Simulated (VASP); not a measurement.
# SrCa (Pm-3m) in VASP: a series of runs

SrCa is run at these levels: PBEsol; tasks: single point.

Program: VASP 6.6.1. These are calculated values, not measurements. Logs are shortened: lines on timing, memory, paths and dates and some standing lists are left out, and cuts for length are marked.

### 1 The cell of the first run

The structure is cubic, space group Pm-3m (No. 221). Conventional cell: a = 4.464 Å, b = 4.464 Å, c = 4.464 Å, α = 90.00°, β = 90.00°, γ = 90.00°. Sr (site symmetry m-3m) has 8 Ca at 3.87 Å and 6 Sr at 4.46 Å within 5.1 Å. Within 5.1 Å of Ca (site symmetry m-3m) lie 8 Sr at 3.87 Å and 6 Ca at 4.46 Å.

### 2 Single point, PBEsol

INCAR

```
SYSTEM = SrCa
ALGO     = Normal         ! electronic algorithm
EDIFF    = 1E-6           ! SCF threshold, eV
ENCUT    = 520            ! plane-wave cutoff, eV
GGA      = PS             ! functional
ISIF     = 2              ! what is computed and relaxed
ISMEAR   = 0              ! smearing method
LASPH    = .True.         ! aspherical terms in the spheres
LCHARG   = .False.        ! write CHGCAR
LREAL    = .False.        ! projectors in reciprocal space
LWAVE    = .False.        ! write WAVECAR
NBANDS   = 17             ! bands
NELM     = 60             ! most SCF steps
PREC     = Accurate       ! precision mode
SIGMA    = 0.05           ! smearing width, eV
```

KPOINTS

```
k-points
0
Gamma
  9 9 9
  0 0 0
```

POSCAR

```
SrCa
1.0
    4.4641996434      0.0000000000      0.0000000000
    0.0000000000      4.4641996434      0.0000000000
    0.0000000000      0.0000000000      4.4641996434
Sr Ca
1 1
Direct
    0.0000000000      0.0000000000      0.0000000000
    0.5000000000      0.5000000000      0.5000000000
```

Potentials or basis: VASP PAW PBE potentials, release 64 (Sr_sv, Ca_sv).

Run with:

```
> cat potpaw_PBE.64/Sr_sv/POTCAR potpaw_PBE.64/Ca_sv/POTCAR > POTCAR
> mpirun -np 1 vasp_std > vasp.out
```

OUTCAR:

```text
SYSTEM = SrCa
   EDIFF = 1E-6
   ENCUT = 520
   GGA = PS
   ISIF = 2
   ISMEAR = 0
   LASPH = .True.
   LREAL = .False.
   NELM = 60
   PREC = Accurate

 ion  position               nearest neighbor table
   1  0.000  0.000  0.000-   2 3.87   2 3.87   2 3.87   2 3.87   2 3.87   2 3.87   2 3.87   2 3.87

   2  0.500  0.500  0.500-   1 3.87   1 3.87   1 3.87   1 3.87   1 3.87   1 3.87   1 3.87   1 3.87

  LATTYP: Found a simple cubic cell.
 ALAT       =     4.4641996434

  Lattice vectors:

 A1 = (   4.4641996434,   0.0000000000,   0.0000000000)
 A2 = (   0.0000000000,   4.4641996434,   0.0000000000)
 A3 = (   0.0000000000,   0.0000000000,   4.4641996434)

Analysis of symmetry for initial positions (statically):
=====================================================================
 Subroutine PRICEL returns:
 Original cell was already a primitive cell.

 Routine SETGRP: Setting up the symmetry group for a
 simple cubic supercell.

 Subroutine GETGRP returns: Found 48 space group operations
 (whereof 48 operations were pure point group operations)
 out of a pool of 48 trial point group operations.

The static configuration has the point symmetry O_h .

Analysis of symmetry for dynamics (positions and initial velocities):
=====================================================================
 Subroutine PRICEL returns:
 Original cell was already a primitive cell.

 Routine SETGRP: Setting up the symmetry group for a
 simple cubic supercell.

 Subroutine GETGRP returns: Found 48 space group operations
 (whereof 48 operations were pure point group operations)
 out of a pool of 48 trial point group operations.

The dynamic configuration has the point symmetry O_h .

 Subroutine INISYM returns: Found 48 space group operations
 (whereof 48 operations are pure point group operations),
 and found     1 'primitive' translations

----------------------------------------------------------------------------------------

                                     Primitive cell

  volume of cell :      88.9674

  direct lattice vectors                    reciprocal lattice vectors
     4.464199643  0.000000000  0.000000000     0.224004319  0.000000000  0.000000000
     0.000000000  4.464199643  0.000000000     0.000000000  0.224004319  0.000000000
     0.000000000  0.000000000  4.464199643     0.000000000  0.000000000  0.224004319

  length of vectors
     4.464199643  4.464199643  4.464199643     0.224004319  0.224004319  0.224004319

  position of ions in fractional coordinates (direct lattice)
     0.000000000  0.000000000  0.000000000
     0.500000000  0.500000000  0.500000000

  ion indices of the primitive-cell ions
   primitive index   ion index
                 1           1
                 2           2

----------------------------------------------------------------------------------------

 KPOINTS: k-points

Automatic generation of k-mesh.
 Grid dimensions read from file:
 generate k-points for:    9    9    9

 Generating k-lattice:

  Cartesian coordinates                     Fractional coordinates (reciprocal lattice)
     0.024889369  0.000000000  0.000000000     0.111111111  0.000000000  0.000000000
     0.000000000  0.024889369  0.000000000     0.000000000  0.111111111  0.000000000
     0.000000000  0.000000000  0.024889369     0.000000000  0.000000000  0.111111111

  Length of vectors
     0.024889369  0.024889369  0.024889369

  Shift w.r.t. Gamma in fractional coordinates (k-lattice)
     0.000000000  0.000000000  0.000000000

 Subroutine IBZKPT returns following result:
 ===========================================

 Found     35 irreducible k-points:

 Following reciprocal coordinates:
            Coordinates               Weight
  0.000000  0.000000  0.000000      1.000000
  0.111111  0.000000  0.000000      6.000000
  0.222222  0.000000  0.000000      6.000000
  0.333333  0.000000  0.000000      6.000000
  0.444444  0.000000  0.000000      6.000000
  0.111111  0.111111  0.000000     12.000000
[... 16 lines left out ...]
  0.333333  0.333333  0.111111     24.000000
  0.444444  0.333333  0.111111     48.000000
 [... further k-points ...]
   k-points           NKPTS =     35   k-points in BZ     NKDIM =     35   number of bands    NBANDS=     17
   number of dos      NEDOS =    301   number of ions     NIONS =      2
   total plane-waves  NPLWV =  46656
   dimension x,y,z NGX =    36 NGY =   36 NGZ =   36
   dimension x,y,z NGXF=    72 NGYF=   72 NGZF=   72
   ions per type =               1   1
   NGX,Y,Z   is equivalent  to a cutoff of  13.41, 13.41, 13.41 a.u.
   NGXF,Y,Z  is equivalent  to a cutoff of  26.81, 26.81, 26.81 a.u.
 SYSTEM =  SrCa
   PREC   = accura    normal or accurate (medium, high low for compatibility)
   ISTART =      0    job   : 0-new  1-cont  2-samecut
   ICHARG =      2    charge: 1-file 2-atom 10-const
   ISPIN  =      1    spin polarized calculation?
   LNONCOLLINEAR =      F non collinear calculations
   LSORBIT =      F    spin-orbit coupling
   LASPH  =      T    aspherical Exc in radial PAW
   ENCUT  =  520.0 eV  38.22 Ry    6.18 a.u.   8.30  8.30  8.30*2*pi/ulx,y,z
   NELM   =     60;   NELMIN=  2; NELMDL= -5     # of ELM steps
   EDIFF  = 0.1E-05   stopping-criterion for ELM
   LREAL  =      F    real-space projection
   EDIFFG = 0.1E-04   stopping-criterion for IOM
   NSW    =      0    number of steps for IOM
   IBRION =     -1    ionic relax: 0-MD 1-quasi-New 2-CG
   NFREE  =      0    steps in history (QN), initial steepest desc. (CG)
   ISIF   =      2    stress and relaxation
   ISYM   =      2    0-nonsym 1-usesym 2-fastsym
   POTIM  = 0.5000    time-step for ionic-motion
   TEBEG  =    0.0;   TEEND  =   0.0 temperature during run
   PSTRESS=    0.0 pullay stress
   NELECT =      20.0000    total number of electrons
   NUPDOWN=      -1.0000    fix difference up-down
   EMIN   =  10.00;   EMAX   =-10.00  energy-range for DOS
   EFERMI =   0.00;   METHOD = LEGACY
   ISMEAR =     0;   SIGMA  =   0.05  broadening in eV -4-tet -1-fermi 0-gaus
   EFERMI_NEDOS =   21; number of points for ismear=-14 and -15
   IALGO  =     38    algorithm
   IMIX   =      4    mixing-type and parameters
     AMIX     =   0.40;   BMIX     =  1.00
     AMIX_MAG =   1.60;   BMIX_MAG =  1.00
  volume/ion in A,a.u.               =      44.48       300.19
  Fermi-wavevector in a.u.,A,eV,Ry     =   0.995423  1.881078 13.481577  0.990868
  Thomas-Fermi vector in A             =   2.127443
   LORBIT       =      0    0 simple, 1 ext, 2 COOP (PROOUT), +10 PAW based schemes
   GGA     = PS    functional components
   LHFCALC =     F    Hartree Fock is set to
   AEXX    =    0.0000 exact exchange contribution
   IVDW    =     0    specifies the selected vdW correction
   LEPSILON=     F    determine dielectric tensor
   LRPA    =     F    only Hartree local field effects (RPA)
 non-spin polarized calculation
 Gauss-broadening in eV      SIGMA  =   0.05
  energy-cutoff  :      520.00
  volume of cell :       88.97
 maximum number of plane-waves:      2415
 NGX is ok and might be reduce to    36
   NGX = 17   NGY = 17   NGZ = 17

 number of electron      20.0000001 magnetization

 Free energy of the ion-electron system (eV)
  ---------------------------------------------------
  ext. energy  EPLUGINS =         0.00000000
  ---------------------------------------------------
  free energy    TOTEN  =        -3.92766071 eV

  energy without entropy =       -3.92445546  energy(sigma->0) =       -3.92605809

 E-fermi :   2.0122     XC(G=0):  -7.8809

 val. band max:        1.9873917555   @ k =   0.2222   0.2222   0.0000
 cond. band min:       2.0194295676   @ k =   0.2222   0.2222   0.1111
 fundamental gap:      0.0320378121
 Fermi energy:         2.0121915600

 k-point     1 :       0.0000    0.0000    0.0000
  band No.  band energies     occupation
      1     -39.9010      2.00000
      2     -34.1052      2.00000
      3     -20.9655      2.00000
      4     -20.9655      2.00000
      5     -20.9655      2.00000
      6     -16.1023      2.00000
[... 9 lines left out ...]
     16       5.6655      0.00000
     17       6.0755      0.00000

 k-point     2 :       0.1111    0.0000    0.0000
  band No.  band energies     occupation
      1     -39.9009      2.00000
      2     -34.1049      2.00000
      3     -20.9676      2.00000
      4     -20.9653      2.00000
      5     -20.9653      2.00000
      6     -16.1113      2.00000
[... 9 lines left out ...]
     16       5.6109      0.00000
     17       5.6527      0.00000

 k-point     3 :       0.2222    0.0000    0.0000
  band No.  band energies     occupation
      1     -39.9007      2.00000
      2     -34.1041      2.00000
      3     -20.9727      2.00000
      4     -20.9646      2.00000
      5     -20.9646      2.00000
      6     -16.1342      2.00000
[... 9 lines left out ...]
     16       5.0840      0.00000
     17       5.1645      0.00000

 k-point     4 :       0.3333    0.0000    0.0000
  band No.  band energies     occupation
      1     -39.9004      2.00000
      2     -34.1033      2.00000
      3     -20.9786      2.00000
      4     -20.9638      2.00000
      5     -20.9638      2.00000
      6     -16.1600      2.00000
[... 9 lines left out ...]
     16       4.6414      0.00000
     17       4.7655      0.00000
[... 343 lines left out ...]
      1     -39.8999      2.00000
      2     -34.1013      2.00000
      3     -20.9823      2.00000
      4     -20.9712      2.00000
      5     -20.9649      2.00000
      6     -16.1702      2.00000
[... 9 lines left out ...]
     16       5.1062      0.00000
     17       5.4246      0.00000

 k-point    23 :       0.3333    0.3333    0.1111
  band No.  band energies     occupation
      1     -39.8998      2.00000
      2     -34.1010      2.00000
      3     -20.9782      2.00000
      4     -20.9776      2.00000
      5     -20.9647      2.00000
      6     -16.1524      2.00000
[... 9 lines left out ...]
     16       5.5271      0.00000
     17       5.5929      0.00000

 k-point    24 :       0.4444    0.3333    0.1111
  band No.  band energies     occupation
      1     -39.8996      2.00000
      2     -34.1004      2.00000
      3     -20.9821      2.00000
      4     -20.9778      2.00000
      5     -20.9643      2.00000
      6     -16.1662      2.00000
[... 9 lines left out ...]
     16       5.4880      0.00000
     17       5.5794      0.00000

 [... further k-points ...]

------------------------ aborting loop because EDIFF is reached ----------------------------------------

  FORCE on cell =-STRESS in cart. coord.  units (eV):
  Direction    XX          YY          ZZ          XY          YZ          ZX
  --------------------------------------------------------------------------------------
  -------------------------------------------------------------------------------------
  Total        0.1647129      0.1647129      0.1647129      0.0000000      0.0000000     -0.0000000
  in kB        2.9662468      2.9662468      2.9662468      0.0000000      0.0000000     -0.0000000
  external PRESSURE =       2.9662468 kB  Pullay stress =       0.0000000 kB

 VOLUME and BASIS-vectors are now :
 -----------------------------------------------------------------------------
  energy-cutoff  :      520.00
  volume of cell :       88.97
      direct lattice vectors                 reciprocal lattice vectors
     4.464199643  0.000000000  0.000000000     0.224004319  0.000000000  0.000000000
     0.000000000  4.464199643  0.000000000     0.000000000  0.224004319  0.000000000
     0.000000000  0.000000000  4.464199643     0.000000000  0.000000000  0.224004319

 POSITION                                       TOTAL-FORCE (eV/Angst)
 -----------------------------------------------------------------------------------
      0.00000      0.00000      0.00000         0.000000      0.000000      0.000000
      2.23210      2.23210      2.23210         0.000000      0.000000      0.000000
 -----------------------------------------------------------------------------------
    total drift:                                0.000000      0.000000      0.000000

  FREE ENERGIE OF THE ION-ELECTRON SYSTEM (eV)
  ---------------------------------------------------
  free  energy   TOTEN  =        -3.9276607135 eV

  energy  without entropy=       -3.9244554592  energy(sigma->0) =       -3.92605809
```

Run time: 22 s. Hardware: 1 thread of Intel Xeon Platinum 8488C (Sapphire Rapids), shared host; peak memory 0.23 GiB.

What came out:

```yaml
Free_energy: -3.9277 eV
Pressure: 0.3 GPa
Band_gap_on_the_k_mesh: zero (bands 10 and 11 overlap by 0.33 eV)
```

Caveat: the PAW data sets were made with another functional, which shifts forces and pressure a little.

### 3 Single point, PBEsol

This run uses another cell than the first one, of 45.39 Å³/atom.

INCAR

```
SYSTEM = SrCa
  PREC = Accurate
  ENCUT = 520
  EDIFF = 1E-6
  ISMEAR = 0
  SIGMA = 0.05
  LREAL = .FALSE.
  LASPH = .TRUE.
  NELM = 100
  ALGO = Normal
  ISIF = 2
  LWAVE = .FALSE.
  LCHARG = .FALSE.
  GGA = PS
  NBANDS = 17
```

KPOINTS

```
regular mesh
0
G
  9 9 9
  0 0 0
```

POSCAR

```
SrCa
1.0
    4.4943640695      0.0000000000      0.0000000000
    0.0000000000      4.4943640695      0.0000000000
    0.0000000000      0.0000000000      4.4943640695
Sr Ca
1 1
Direct
    0.0000000000      0.0000000000      0.0000000000
    0.5000000000      0.5000000000      0.5000000000
```

Potentials or basis: VASP PAW PBE potentials, release 64 (Sr_sv, Ca_sv).

Run with:

```
> cat potpaw_PBE.64/Sr_sv/POTCAR potpaw_PBE.64/Ca_sv/POTCAR > POTCAR
> mpirun -np 1 vasp_std > vasp.out
```

Wall time 23 s (1 thread of Intel Xeon Platinum 8488C (Sapphire Rapids), shared host); peak memory 0.23 GiB.

Results (log left out):

| Item | Value |
| --- | --- |
| Free energy | -3.9295 eV |
| Pressure | 0.0 GPa |
| Band gap on the k mesh | zero (bands 10 and 11 overlap by 0.30 eV) |

Levels at points of the mesh, in eV from the Fermi level:
```
           k point  band 8  band 9  band 10  band 11  band 12  band 13
(0.00, 0.00, 0.00)  -18.16   -3.96    -0.14    -0.14     2.32     2.32
```

Caveat: the PAW data sets were made with another functional, which shifts forces and pressure a little.
